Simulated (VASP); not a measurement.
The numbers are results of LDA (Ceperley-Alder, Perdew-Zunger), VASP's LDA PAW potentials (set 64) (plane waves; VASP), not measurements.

The input files of a VASP run:

File POSCAR:
```
PdS
1.0
  6.3562071048   0.0000000006   0.0000000000
 -0.0000000006   6.3562071048   0.0000000000
  0.0000000000   0.0000000000   6.5301906296
Pd S
8 8
Direct
  0.0000000000   0.5000000000   0.0000000000
  0.5000000000   0.0000000000   0.5000000000
  0.0000000000   0.0000000000   0.2500000000
  0.0000000000   0.0000000000   0.7500000000
  0.4712078570   0.2581668703   0.0000000000
  0.5287921430   0.7418331297   0.0000000000
  0.7418331297   0.4712078570   0.5000000000
  0.2581668703   0.5287921430   0.5000000000
  0.1942283997   0.3066672885   0.2283053919
  0.8057716003   0.6933327115   0.2283053919
  0.6933327115   0.1942283997   0.7283053919
  0.3066672885   0.8057716003   0.7283053919
  0.8057716003   0.6933327115   0.7716946081
  0.1942283997   0.3066672885   0.7716946081
  0.3066672885   0.8057716003   0.2716946081
  0.6933327115   0.1942283997   0.2716946081
```

INCAR:
```
# general
SYSTEM =PdS
PREC   =Accurate
ENCUT  =400
LREAL  =Auto
LASPH  =.True.

# electronic loop
EDIFF  =1E-6
NELM   =100
ALGO   =Normal
LMAXMIX=4

# smearing
ISMEAR =0
SIGMA  =0.05

# ions
IBRION =2
NSW    =60
ISIF   =3
EDIFFG =-0.02

# output
LWAVE  =.False.
LCHARG =.False.
```

File KPOINTS:
```
Automatic
0
Gamma
 3 3 3
0 0 0
```

POTCAR, in this order: Pd S (LDA.64 set). Program: vasp_std.

Output of the run:

OSZICAR:
```
       N       E                     dE             d eps       ncg     rms          rms(c)
DAV:   1     0.725000072857E+03    0.72500E+03   -0.53091E+04   912   0.128E+03
DAV:   2    -0.461474241695E+02   -0.77115E+03   -0.73334E+03  1004   0.302E+02
DAV:   3    -0.992226599997E+02   -0.53075E+02   -0.51467E+02  1088   0.756E+01
DAV:   4    -0.100695313274E+03   -0.14727E+01   -0.14631E+01  1032   0.135E+01
DAV:   5    -0.100729902805E+03   -0.34590E-01   -0.34567E-01  1032   0.204E+00    0.369E+01
DAV:   6    -0.973397178964E+02    0.33902E+01   -0.20288E+01   940   0.243E+01    0.201E+01
DAV:   7    -0.968085114792E+02    0.53121E+00   -0.42578E+00   940   0.129E+01    0.110E+01
DAV:   8    -0.966483859403E+02    0.16013E+00   -0.48971E-01   996   0.458E+00    0.169E+00
DAV:   9    -0.966160917689E+02    0.32294E-01   -0.14331E-01   960   0.298E+00    0.807E-01
DAV:  10    -0.966140776228E+02    0.20141E-02   -0.28513E-02   940   0.106E+00    0.519E-01
DAV:  11    -0.966138690061E+02    0.20862E-03   -0.29205E-03  1016   0.341E-01    0.226E-01
DAV:  12    -0.966138024893E+02    0.66517E-04   -0.10632E-03  1016   0.292E-01    0.960E-02
DAV:  13    -0.966137437260E+02    0.58763E-04   -0.18419E-04  1000   0.126E-01    0.641E-02
DAV:  14    -0.966137425743E+02    0.11517E-05   -0.36939E-05  1008   0.286E-02    0.226E-02
DAV:  15    -0.966137422302E+02    0.34415E-06   -0.50228E-06   924   0.150E-02
   1 F= -.96613742E+02 E0= -.96612955E+02  d E =-.966137E+02
       N       E                     dE             d eps       ncg     rms          rms(c)
DAV:   1    -0.966510905295E+02   -0.37348E-01   -0.74988E-01   940   0.420E+00    0.144E+00
DAV:   2    -0.966173945048E+02    0.33696E-01   -0.17265E-01   920   0.239E+00    0.586E-01
DAV:   3    -0.966141529578E+02    0.32415E-02   -0.68036E-03   936   0.531E-01    0.273E-01
DAV:   4    -0.966135011490E+02    0.65181E-03   -0.50925E-03   952   0.190E-01    0.151E-01
DAV:   5    -0.966134532908E+02    0.47858E-04   -0.56959E-04   964   0.146E-01    0.993E-02
DAV:   6    -0.966134552896E+02   -0.19988E-05   -0.15884E-04   976   0.857E-02    0.434E-02
DAV:   7    -0.966134437588E+02    0.11531E-04   -0.44614E-05   944   0.509E-02    0.167E-02
DAV:   8    -0.966134421535E+02    0.16053E-05   -0.12966E-05  1004   0.160E-02    0.942E-03
DAV:   9    -0.966134417887E+02    0.36487E-06   -0.12965E-06   476   0.879E-03
   2 F= -.96613442E+02 E0= -.96612809E+02  d E =0.300442E-03
       N       E                     dE             d eps       ncg     rms          rms(c)
DAV:   1    -0.966253507426E+02   -0.11909E-01   -0.21131E-01   932   0.223E+00    0.760E-01
DAV:   2    -0.966158369194E+02    0.95138E-02   -0.48759E-02   916   0.128E+00    0.319E-01
DAV:   3    -0.966149159383E+02    0.92098E-03   -0.19591E-03   940   0.284E-01    0.152E-01
DAV:   4    -0.966147257416E+02    0.19020E-03   -0.14511E-03   940   0.105E-01    0.803E-02
DAV:   5    -0.966147115922E+02    0.14149E-04   -0.16823E-04   952   0.820E-02    0.533E-02
DAV:   6    -0.966147124985E+02   -0.90634E-06   -0.47508E-05   976   0.475E-02    0.249E-02
DAV:   7    -0.966147088535E+02    0.36450E-05   -0.13379E-05   940   0.264E-02    0.878E-03
DAV:   8    -0.966147083947E+02    0.45885E-06   -0.42272E-06   860   0.761E-03
   3 F= -.96614708E+02 E0= -.96613996E+02  d E =-.966164E-03
       N       E                     dE             d eps       ncg     rms          rms(c)
DAV:   1    -0.966147116011E+02   -0.27476E-05   -0.65844E-05   956   0.388E-02    0.152E-02
DAV:   2    -0.966147081968E+02    0.34043E-05   -0.18210E-05   880   0.246E-02    0.658E-03
DAV:   3    -0.966147078529E+02    0.34393E-06   -0.81551E-07   468   0.580E-03
   4 F= -.96614708E+02 E0= -.96613997E+02  d E =-.965623E-03
       N       E                     dE             d eps       ncg     rms          rms(c)
DAV:   1    -0.966148693230E+02   -0.16113E-03   -0.16607E-02   920   0.402E-01    0.788E-02
DAV:   2    -0.966149164263E+02   -0.47103E-04   -0.80788E-04  1016   0.108E-01    0.397E-02
DAV:   3    -0.966149125645E+02    0.38618E-05   -0.31951E-05  1004   0.419E-02    0.250E-02
DAV:   4    -0.966149109693E+02    0.15952E-05   -0.67252E-06   976   0.216E-02    0.168E-02
DAV:   5    -0.966149102025E+02    0.76682E-06   -0.51731E-06   884   0.137E-02
   5 F= -.96614910E+02 E0= -.96614194E+02  d E =-.202350E-03
```

OUTCAR:
```
------------------------ aborting loop because EDIFF is reached ----------------------------------------
  FORCE on cell =-STRESS in cart. coord.  units (eV):
  Direction    XX          YY          ZZ          XY          YZ          ZX
  --------------------------------------------------------------------------------------
  Total       -0.0129172     -0.0129172      0.0758977     -0.0000000      0.0000000      0.0000000
  in kB       -0.0786440     -0.0786440      0.4620904     -0.0000000      0.0000000      0.0000000
  external PRESSURE =       0.1016008 kB  Pullay stress =       0.0000000 kB
  volume of cell :      263.16
      direct lattice vectors                 reciprocal lattice vectors
     6.350968619  0.000000002  0.000000000     0.157456297  0.000000000  0.000000000
    -0.000000002  6.350968619  0.000000000    -0.000000000  0.157456297  0.000000000
     0.000000000  0.000000000  6.524272275     0.000000000  0.000000000  0.153273799
  FREE ENERGIE OF THE ION-ELECTRON SYSTEM (eV)
  ---------------------------------------------------
  free  energy   TOTEN  =       -96.6149102025 eV

  energy  without entropy=      -96.6134770648  energy(sigma->0) =      -96.61419363

 reached required accuracy - stopping structural energy minimisation
```
(Selected blocks of OUTCAR.)

CONTCAR:
```
PdS
   1.00000000000000
     6.3509686190410379    0.0000000015964437    0.0000000000000000
    -0.0000000015964437    6.3509686190410379    0.0000000000000000
     0.0000000000000000    0.0000000000000000    6.5242722745618975
  Pd              S
     8     8
Direct
     0.0000000000000000    0.5000000000000000    0.0000000000000000
     0.5000000000000000    0.0000000000000000    0.5000000000000000
     0.0000000000000000    0.0000000000000000    0.2500000000000000
     0.0000000000000000    0.0000000000000000    0.7500000000000000
     0.4712612785239397    0.2582104223276241    0.0000000000000000
     0.5287387214760604    0.7417895776723759    0.0000000000000000
     0.7417895776723759    0.4712612785239397    0.5000000000000000
     0.2582104223276241    0.5287387214760604    0.5000000000000000
     0.1945071347884774    0.3066958766822772    0.2281500140365549
     0.8054928652115225    0.6933041233177227    0.2281500140365549
     0.6933041233177227    0.1945071347884774    0.7281500140365550
     0.3066958766822772    0.8054928652115225    0.7281500140365550
     0.8054928652115225    0.6933041233177227    0.7718499859634450
     0.1945071347884774    0.3066958766822772    0.7718499859634450
     0.3066958766822772    0.8054928652115225    0.2718499859634451
     0.6933041233177227    0.1945071347884774    0.2718499859634451
```

OUTCAR:
```
 val. band max:        7.2242137039   @ k =   0.0000   0.0000   0.3333

 cond. band min:       7.3322579577   @ k =   0.0000   0.0000   0.0000


 Fermi energy:         7.2933372854

 k-point     1 :       0.0000    0.0000    0.0000
  band No.  band energies     occupation
      1      -7.3518      2.00000
      2      -5.9770      2.00000
      3      -5.9535      2.00000
      4      -5.9535      2.00000
      5      -5.8198      2.00000
      6      -5.4253      2.00000
      7      -5.4253      2.00000
      8      -5.2141      2.00000
      9       0.2288      2.00000
     10       0.5144      2.00000
     11       0.5400      2.00000
     12       1.4766      2.00000
     13       1.4766      2.00000
     14       1.5148      2.00000
     15       1.6292      2.00000
     16       1.6950      2.00000
     17       1.6950      2.00000
     18       1.7651      2.00000
     19       1.8510      2.00000
     20       1.8556      2.00000
     21       1.8556      2.00000
     22       1.8749      2.00000
     23       2.3417      2.00000
     24       2.7601      2.00000
     25       2.7601      2.00000
     26       2.9046      2.00000
     27       4.0092      2.00000
     28       4.0464      2.00000
     29       4.0464      2.00000
     30       4.2446      2.00000
     31       4.2848      2.00000
     32       4.3396      2.00000
     33       4.3831      2.00000
     34       4.3850      2.00000
     35       4.3850      2.00000
     36       4.6030      2.00000
     37       4.6739      2.00000
     38       4.7691      2.00000
     39       4.7691      2.00000
     40       4.8475      2.00000
     41       5.1078      2.00000
     42       5.1143      2.00000
     43       5.1143      2.00000
     44       5.1818      2.00000
     45       5.2251      2.00000
     46       5.2765      2.00000
     47       5.3390      2.00000
     48       5.3390      2.00000
     49       5.5307      2.00000
     50       5.9443      2.00000
     51       5.9821      2.00000
...
```

The compound is PdS in the sg84 structure. This run relaxes it. Symmetry was kept, so distortions that lower it aren't found. The start is the result of an earlier pass.
